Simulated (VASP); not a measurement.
Computed with MS2 meta-GGA, VASP's PBE PAW potentials (set 64) (plane waves; VASP).

Input for VASP

**INCAR**
```
SYSTEM  =  AlB2
PREC  =  Accurate; ENCUT  =  520; LREAL  =  .False.
LASPH  =  .True.
EDIFF  =  1E-6; NELM  =  100; ALGO  =  Normal
LMIXTAU  =  .True.
ISMEAR  =  1; SIGMA  =  0.1
METAGGA  =  MS2
IBRION  =  2; NSW  =  60; ISIF  =  3
EDIFFG  =  -0.02
LWAVE  =  .False.; LCHARG  =  .False.
```

**POSCAR**
```
AlB2
1.0
  1.4970540774  -2.5929732658   0.0000000000
  1.4970540774   2.5929732658   0.0000000000
  0.0000000000   0.0000000000   3.2763819322
Al B
1 2
direct
  0.0000000000   0.0000000000   0.0000000000
  0.3333330000   0.6666670000   0.5000000000
  0.6666670000   0.3333330000   0.5000000000
```

File KPOINTS:
```
Automatic mesh
0
Gamma
11 11 8
0 0 0
```

POTCAR, in this order: Al B (PBE.64 set). Program: vasp_std.

Question: What will the output report for the number of irreducible k-points (NKPTS), largest plane-wave count, number of space-group operations, FFT grid (NGX, NGY, NGZ)?

Answer: 
```
Property                                       Value
--------------------------------------  ------------
number of irreducible k-points (NKPTS)            80
largest plane-wave count                         708
number of space-group operations                  24
FFT grid (NGX, NGY, NGZ)                24 × 24 × 24
```

The compound is AlB2 in the AlB2 type structure. This run relaxes it. Symmetry was kept, so distortions that lower it aren't found. The start is the result of an earlier pass. The electron count is odd and the run is not spin-polarised, which forces a metal.
